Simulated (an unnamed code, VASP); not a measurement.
# Cross-check of Si36Pb7O79 (amorphous 84SiO2-16PbO (mol %)) between VASP and the unnamed code, part 2 of 2

One calculation is typed for both programs; each brings its own data sets. How far apart do they land? Of the first pair: The structure shown is the start of the unnamed-code relaxation below; VASP solves that cell, so the two are compared at the walk's first step.

VASP 6.6.1 and the unnamed code.

So far. Step 3 (VASP: single point, PBE, start cell, pair 1): The run ends at a pressure of 1.74 GPa, with forces up to 3.4 eV/Å.

### Step 4. Side by side

Known differences besides the potentials themselves: the cutoff is 420 eV in the unnamed code and 520 eV in VASP (PREC = Accurate, projectors in real space). Total energies have different zeros and are not compared.

Forces on 10 of the 122 atoms, those with the largest forces and the largest differences (eV/Å; atoms numbered as in POSCAR):

| atom | unnamed code x, y, z | VASP x, y, z |
| --- | --- | --- |
| Si9 | -1.598, -1.560, -2.423 | -1.583, -1.546, -2.389 |
| Si10 | 1.739, 1.324, -2.538 | 1.769, 1.379, -2.539 |
| Si11 | -2.386, 1.999, 1.106 | -2.409, 2.028, 1.105 |
| Si12 | -1.331, -0.754, -0.275 | -1.244, -0.728, -0.197 |
| Si13 | -2.457, -1.815, 1.125 | -2.428, -1.793, 1.111 |
| Si22 | 1.634, -1.891, -2.163 | 1.626, -1.942, -2.132 |
| O77 | -1.062, 2.770, 0.906 | -1.080, 2.864, 0.906 |
| O80 | -0.450, -2.579, -1.643 | -0.487, -2.642, -1.708 |
| O107 | 1.276, -0.263, -1.551 | 1.318, -0.261, -1.647 |
| O117 | -1.489, -0.225, -0.334 | -1.598, -0.240, -0.381 |

The forces differ by 27 meV/Å r.m.s., which is 2.9 % of the r.m.s. force of 0.929 eV/Å (both taken over all components).

### Step 5. The unnamed code: relaxation, PBE

This run makes the geometry at which the two programs are then compared. The cell compared in this pair holds 1906.36 Å³, against 1800.81 Å³ for the pair before.

The structure compared here is the end of the unnamed-code relaxation.

This is the run of step 2 again, met here at its other cell.

### Step 6. VASP: single point, PBE, relaxed cell, pair 2

The same cell, functional, mesh and smearing now go to VASP, with its own data sets.

Contents of INCAR:

```
SYSTEM = Si36Pb7O79
PREC = Accurate
ENCUT = 600
EDIFF = 1E-06
NELM = 120
ISMEAR = 0
SIGMA = 0.05
LREAL = Auto
ALGO = Normal
GGA = PE
NBANDS = 448
LORBIT = 11
LWAVE = .FALSE.
LCHARG = .FALSE.
ISIF = 2
LASPH = .TRUE.
GGA_COMPAT = .FALSE.
EFERMI = MIDGAP
NCORE = 4
```

Contents of POSCAR:

```
Si36Pb7O79
1.0
   12.5454400000      0.4908840000     -0.1109370000
    0.4908840000     11.8159800000     -0.3267130000
   -0.1109370000     -0.3267130000     12.8909670000
Si Pb O
36 7 79
Direct
    0.7834000000      0.2020300000      0.7120000000
    0.0309000000      0.0951000000      0.3445500000
    0.7925700000      0.5045200000      0.2085900000
    0.9983900000      0.3196800000      0.9911600000
    0.6168500000      0.2495000000      0.8781200000
    0.3293900000      0.5325200000      0.0227200000
    0.9782700000      0.3196000000      0.2377800000
    0.6860100000      0.0402400000      0.5519900000
    0.6701500000      0.5793000000      0.7813700000
    0.1137600000      0.1107000000      0.5754700000
    0.9263400000      0.0995500000      0.8994600000
    0.7446200000      0.8146900000      0.4285600000
    0.7369500000      0.6117900000      0.5737100000
    0.7179900000      0.0894600000      0.0340600000
    0.5615900000      0.5061700000      0.2242000000
    0.3676100000      0.2845400000      0.9107000000
    0.3731100000      0.8934100000      0.9975400000
    0.4912400000      0.6996500000      0.0678200000
    0.4736400000      0.9578400000      0.6443400000
    0.2744500000      0.1314200000      0.2927600000
    0.7061400000      0.8242600000      0.0504500000
    0.3374400000      0.5547800000      0.2728000000
    0.8401400000      0.3595200000      0.5381600000
    0.1922200000      0.3748800000      0.3569600000
    0.5591600000      0.4765200000      0.5956200000
    0.1098200000      0.5812100000      0.7012600000
    0.6458700000      0.2654100000      0.4412800000
    0.4030900000      0.1195000000      0.0928100000
    0.5957800000      0.2514600000      0.1931700000
    0.4704800000      0.7556900000      0.7916400000
[... 86 atom lines left out ...]
    0.6287400000      0.8026900000      0.3793200000
    0.9940100000      0.5934400000      0.0060700000
    0.8656500000      0.1617000000      0.8024800000
    0.8800200000      0.3685100000      0.9514100000
    0.7552500000      0.9404800000      0.4872700000
    0.6661400000      0.2371500000      0.7613100000
```

Contents of KPOINTS:

```
Automatic mesh
0
Gamma
1 1 1
0 0 0
```

PAW data sets: Si, Pb_d and O (PBE family, release 64).

Started as:

```console
> mpirun -np 16 vasp_gam
```

Numbers of over 12 decimals in the logs are rounded to 6 here.

The log of the run:

```text
[... set-up lines as in an earlier step ...]
 entering main loop
       N       E                     dE             d eps       ncg     rms          rms(c)
DAV:   1     0.943527835153E+04    0.94353E+04   -0.42311E+05   896   0.184E+03
DAV:   2     0.454143238945E+03   -0.89811E+04   -0.85090E+04  1064   0.466E+02
DAV:   3    -0.943712954922E+03   -0.13979E+04   -0.13585E+04  1008   0.211E+02
DAV:   4    -0.105582196053E+04   -0.11211E+03   -0.11137E+03  1288   0.633E+01
[...]
DAV:  18    -0.923473215436E+03   -0.97651E-06   -0.22420E-05  1080   0.985E-03    0.106E-02
DAV:  19    -0.923473214367E+03    0.10691E-05   -0.23286E-06   720   0.473E-03    0.519E-03
DAV:  20    -0.923473214057E+03    0.31047E-06   -0.53799E-06   896   0.521E-03
   1 F= -.92347321E+03 E0= -.92347321E+03  d E =0.000000E+00
```

OUTCAR, selected parts (step 6):

```text
  Total       -0.6262652     -0.9052332     -0.9199881      0.0125761     -0.1239863     -0.1632484
  in kB       -0.5263374     -0.7607929     -0.7731934      0.0105694     -0.1042029     -0.1372002
  external PRESSURE =      -0.6867746 kB  Pullay stress =       0.0000000 kB

  FREE ENERGIE OF THE ION-ELECTRON SYSTEM (eV)
  ---------------------------------------------------
  free  energy   TOTEN  =      -923.4732140565 eV

  energy  without entropy=     -923.4732140565  energy(sigma->0) =     -923.47321406

[... 1 part as in an earlier step ...]

[... 2 further parts left out ...]
[key lines of the parts left out:]
E-fermi :   2.8779
```

The run ends at a pressure of -0.07 GPa, with forces up to 0.11 eV/Å.

### Step 7. Comparison

What differs besides the data sets and the points named for the pairs above, as far as they apply: the cutoff is 420 eV in the unnamed code and 600 eV in VASP (PREC = Accurate, projectors in real space). Total energies have different zeros and are not compared.

The two programs side by side:

| quantity | unnamed code | VASP | difference |
| --- | --- | --- | --- |
| pressure (GPa) | 0.01 | -0.07 | +0.08 |
| gap on the k mesh (eV) | 2.714 | 2.708 | +0.006 |

Forces on 8 of the 122 atoms, those with the largest forces and the largest differences (eV/Å; atoms numbered as in POSCAR):

| atom | unnamed code x, y, z | VASP x, y, z |
| --- | --- | --- |
| Si12 | -0.040, -0.005, -0.008 | 0.050, 0.015, 0.034 |
| Si19 | 0.002, -0.031, 0.004 | 0.058, -0.085, -0.027 |
| Si21 | 0.029, 0.021, 0.004 | -0.054, 0.051, 0.027 |
| Si25 | 0.020, -0.001, -0.020 | -0.010, -0.057, -0.051 |
| O60 | -0.013, -0.019, -0.029 | 0.016, -0.078, -0.051 |
| O69 | 0.008, -0.007, -0.026 | -0.038, -0.023, -0.064 |
| O108 | -0.011, -0.010, 0.014 | -0.050, 0.027, 0.053 |
| O118 | -0.005, 0.008, 0.014 | -0.074, 0.020, 0.062 |

The forces differ by 22 meV/Å r.m.s., which is 85.3 % of the r.m.s. force of 0.026 eV/Å (both taken over all components). A gap on the mesh is an upper bound, since the band edges may lie between its points; neither run holds spin-orbit coupling, which can move the band edges of a compound of Pb.

### Step 8. Results

```
r.m.s. force difference (single point, PBE, start cell, pair 1)   : 2.9 % of the r.m.s. force
r.m.s. force difference (single point, PBE, relaxed cell, pair 2) : 22 meV/Å
```

In words: The r.m.s. force difference is 22 meV/Å (single point, PBE, relaxed cell, pair 2), beyond the 12 meV/Å picked in this series as the mark of a large difference. What causes the difference of the single point, PBE, relaxed cell, pair 2 pair stays open here. How closely two codes agree says nothing of how well the functional describes the real material.

[Lines on the potential files, build, host, timing and source positions are cut from VASP's logs without a mark.]

[Logs are printed without paths, hosts, clocks, repeated set-up lines and the standing remarks that a program may print on its own settings, such as how far it seeks lower states.]

[Hosts, paths, dates, database ids (printed as entryN), source tags and the programs' standing remarks are cut or masked in the printed files.]

[VASP runs that did not converge can be left out without a line of their own.]
